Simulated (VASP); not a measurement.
Method: optB86b-vdW, VASP's PBE PAW potentials (set 64) (plane waves; VASP 6.6.1).

The input files of a VASP run:

INCAR:
```
SYSTEM = HgTe
PREC = Accurate; ENCUT = 520; LREAL = F
LASPH = T; ICHARG = 11
EDIFF = 1E-7; NELM = 100; ALGO = Normal
LMAXMIX = 6
ISMEAR = 0; SIGMA = 0.05
GGA = MK; LUSE_VDW = T; AGGAC = 0.0
PARAM1 = 0.1234; PARAM2 = 1.0
LWAVE = F; LCHARG = F; LORBIT = 11
```

POSCAR:
```
HgTe
1
    0.0000000000     3.2927698024     3.2927698024
    3.2927698024     0.0000000000     3.2927698024
    3.2927698024     3.2927698024     0.0000000000
Hg Te
1 1
Direct
  0.0000000000   0.0000000000   0.0000000000
  0.2500000000   0.2500000000   0.2500000000
```

File KPOINTS:
```
k-points along high-symmetry lines
15
Line-mode
Reciprocal
  0.000000   0.000000   0.000000 ! GAMMA
 -0.500000  -0.500000   0.000000 ! X

 -0.500000  -0.500000   0.000000 ! X
 -0.375000  -0.375000   0.250000 ! U

 -0.375000   0.000000   0.375000 ! K
  0.000000   0.000000   0.000000 ! GAMMA

  0.000000   0.000000   0.000000 ! GAMMA
 -0.000000  -0.000000   0.500000 ! L

 -0.000000  -0.000000   0.500000 ! L
 -0.500000  -0.250000   0.250000 ! W

 -0.500000  -0.250000   0.250000 ! W
 -0.500000  -0.500000   0.000000 ! X
```

POTCAR, in this order: Hg Te (PBE.64 set). Program: vasp_std. Read from the step before: CHGCAR.

What VASP printed:

**OUTCAR**
```
 ion  position               nearest neighbor table
   1  0.000  0.000  0.000-   2 2.85   2 2.85   2 2.85   2 2.85
   2  0.250  0.250  0.250-   1 2.85   1 2.85   1 2.85   1 2.85
  LATTYP: Found a face centered cubic cell.
 ALAT       =     6.5855396048
 Subroutine PRICEL returns:
 Original cell was already a primitive cell.
 Subroutine GETGRP returns: Found 24 space group operations
The static configuration has the point symmetry T_d .
The dynamic configuration has the point symmetry T_d .
 Subroutine INISYM returns: Found 24 space group operations
   k-points           NKPTS =     90   k-points in BZ     NKDIM =     90   number of bands    NBANDS=     13
   number of dos      NEDOS =    301   number of ions     NIONS =      2
   total plane-waves  NPLWV =  46656
   dimension x,y,z NGX =    36 NGY =   36 NGZ =   36
   dimension x,y,z NGXF=    72 NGYF=   72 NGZF=   72
   ions per type =               1   1
   PREC   = accura    normal or accurate (medium, high low for compatibility)
   ISTART =      0    job   : 0-new  1-cont  2-samecut
   ICHARG =     11    charge: 1-file 2-atom 10-const
   ISPIN  =      1    spin polarized calculation?
   LNONCOLLINEAR =      F non collinear calculations
   LSORBIT =      F    spin-orbit coupling
   INIWAV =      1    electr: 0-lowe 1-rand  2-diag
   ENCUT  =  520.0 eV  38.22 Ry    6.18 a.u.   8.66  8.66  8.66*2*pi/ulx,y,z
   NELM   =    100;   NELMIN=  2; NELMDL= -5     # of ELM steps
   EDIFF  = 0.1E-06   stopping-criterion for ELM
   LREAL  =      F    real-space projection
   NLSPLINE    = F    spline interpolate recip. space projectors
   LMAXMIX     =    6 max onsite mixed and CHGCAR
   VOSKOWN=      0    Vosko Wilk Nusair interpolation
   EDIFFG = 0.1E-05   stopping-criterion for IOM
   NSW    =      0    number of steps for IOM
   NBLOCK =      1;   KBLOCK =      1    inner block; outer block
   IBRION =     -1    ionic relax: 0-MD 1-quasi-New 2-CG
   NFREE  =      0    steps in history (QN), initial steepest desc. (CG)
   ISIF   =      2    stress and relaxation
   ISYM   =      2    0-nonsym 1-usesym 2-fastsym
   TEIN   =    0.0    initial temperature
   TEBEG  =    0.0;   TEEND  =   0.0 temperature during run
...
```

### OSZICAR
```
       N       E                     dE             d eps       ncg     rms          rms(c)
DAV:   1     0.112739606075E+03    0.11274E+03   -0.80985E+03  2340   0.118E+03
DAV:   2     0.621827625175E+01   -0.10652E+03   -0.10141E+03  2600   0.268E+02
DAV:   3     0.189269267987E+01   -0.43256E+01   -0.42914E+01  2845   0.551E+01
DAV:   4     0.184647122961E+01   -0.46221E-01   -0.45267E-01  3224   0.517E+00
DAV:   5     0.184622988811E+01   -0.24134E-03   -0.24131E-03  2858   0.316E-01
DAV:   6     0.184622330625E+01   -0.65819E-05   -0.65819E-05  3201   0.364E-02
DAV:   7     0.184622314600E+01   -0.16025E-06   -0.16024E-06  2662   0.356E-03
DAV:   8     0.184622313853E+01   -0.74635E-08   -0.74303E-08  1923   0.651E-04
   1 F= 0.18462231E+01 E0= 0.18478479E+01  d E =-.324943E-02
```

### OUTCAR
```
 val. band max:        2.4222205084   @ k =   0.0000   0.0000   0.0000

 cond. band min:       2.5156284728   @ k =   0.0000   0.0000   0.0357



 k-point     1 :       0.0000    0.0000    0.0000
  band No.  band energies     occupation
      1      -9.2045      2.00000
      2      -4.6173      2.00000
      3      -4.6173      2.00000
      4      -4.6173      2.00000
      5      -4.1554      2.00000
      6      -4.1554      2.00000
      7       1.4748      2.00000
      8       2.4222      1.47821
      9       2.4222      1.47821
     10       2.4222      1.47821
     11       6.7214      0.00000
     12       6.7214      0.00000
     13       6.7214      0.00000

 k-point     2 :      -0.0357   -0.0357    0.0000
  band No.  band energies     occupation
      1      -9.1968      2.00000
      2      -4.6164      2.00000
      3      -4.6142      2.00000
      4      -4.6142      2.00000
      5      -4.1566      2.00000
      6      -4.1547      2.00000
      7       1.3175      2.00000
      8       2.3842      1.91373
      9       2.3842      1.91373
     10       2.5783      0.00016
     11       6.6343      0.00000
     12       6.7715      0.00000
     13       6.7715      0.00000

 k-point     3 :      -0.0714   -0.0714    0.0000
  band No.  band energies     occupation
      1      -9.1738      2.00000
      2      -4.6133      2.00000
      3      -4.6049      2.00000
      4      -4.6049      2.00000
      5      -4.1600      2.00000
      6      -4.1527      2.00000
      7       0.9915      2.00000
      8       2.2761      2.00000
      9       2.2761      2.00000
     10       2.8982      0.00000
     11       6.4242      0.00000
     12       6.9159      0.00000
     13       6.9159      0.00000

 k-point     4 :      -0.1071   -0.1071    0.0000
  band No.  band energies     occupation
      1      -9.1364      2.00000
      2      -4.6076      2.00000
      3      -4.5898      2.00000
      4      -4.5898      2.00000
...
```

The density is held fixed in this step, so its total energy and stress have no physical meaning. Unless said otherwise, spin-orbit coupling is left out, though it shifts the bands of the heavy elements here.

The compound is HgTe in the zinc blende structure. It has no gap here: the threefold level at Γ is partly filled, so filled and empty bands touch there. The printed band edges differ only because the next k-point lies a finite step away from Γ. It was relaxed first, which changed the volume by +6 %.
